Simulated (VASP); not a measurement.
OSZICAR of a VASP run on ZrO2 (fluorite):

File OSZICAR:
```
       N       E                     dE             d eps       ncg     rms          rms(c)
DAV:   1     0.187856437673E+03    0.18786E+03   -0.14750E+04   928   0.155E+03
DAV:   2    -0.274025724728E+02   -0.21526E+03   -0.21345E+03  1200   0.386E+02
DAV:   3    -0.347457923440E+02   -0.73432E+01   -0.73367E+01  1392   0.723E+01
DAV:   4    -0.349010594764E+02   -0.15527E+00   -0.15525E+00  1328   0.800E+00
DAV:   5    -0.349032859472E+02   -0.22265E-02   -0.22265E-02  1200   0.773E-01    0.249E+01
DAV:   6    -0.286275256954E+02    0.62758E+01   -0.36084E+01  1032   0.469E+01    0.990E+00
DAV:   7    -0.285851902447E+02    0.42335E-01   -0.14012E+00  1304   0.969E+00    0.621E+00
DAV:   8    -0.285587486029E+02    0.26442E-01   -0.16509E-01  1216   0.430E+00    0.450E-01
DAV:   9    -0.285594803684E+02   -0.73177E-03   -0.16011E-02  1272   0.897E-01    0.319E-01
DAV:  10    -0.285605946847E+02   -0.11143E-02   -0.52157E-03  1112   0.726E-01    0.152E-01
DAV:  11    -0.285606057161E+02   -0.11031E-04   -0.17359E-03  1224   0.349E-01    0.140E-01
DAV:  12    -0.285605489942E+02    0.56722E-04   -0.31679E-04   984   0.144E-01    0.586E-03
DAV:  13    -0.285605506325E+02   -0.16383E-05   -0.15133E-05  1288   0.285E-02    0.403E-03
DAV:  14    -0.285605508778E+02   -0.24539E-06   -0.28828E-06  1136   0.113E-02    0.548E-03
DAV:  15    -0.285605506780E+02    0.19985E-06   -0.28797E-07  1064   0.490E-03    0.671E-04
DAV:  16    -0.285605506668E+02    0.11205E-07   -0.11668E-08   608   0.975E-04
   1 F= -.29188550E+02 E0= -.29188550E+02  d E =0.000000E+00
```

Question: Which electronic solver shows in the log?

Answer: It is blocked Davidson (ALGO = Normal, or the opening steps of other solvers). The INCAR had ALGO = Normal.

Question: Can the final energy be trusted as converged?

Answer: The calculation finished and met its thresholds. It stopped with EDIFF = 1E-7, NELM = 100 (PBE GGA with D4 dispersion, plane waves, VASP's PBE PAW potentials (set 64)).

The compound is ZrO2 in the fluorite structure, the high-temperature cubic form, which is unstable at 0 K; the monoclinic form is the stable one. The cell was not relaxed at this level.
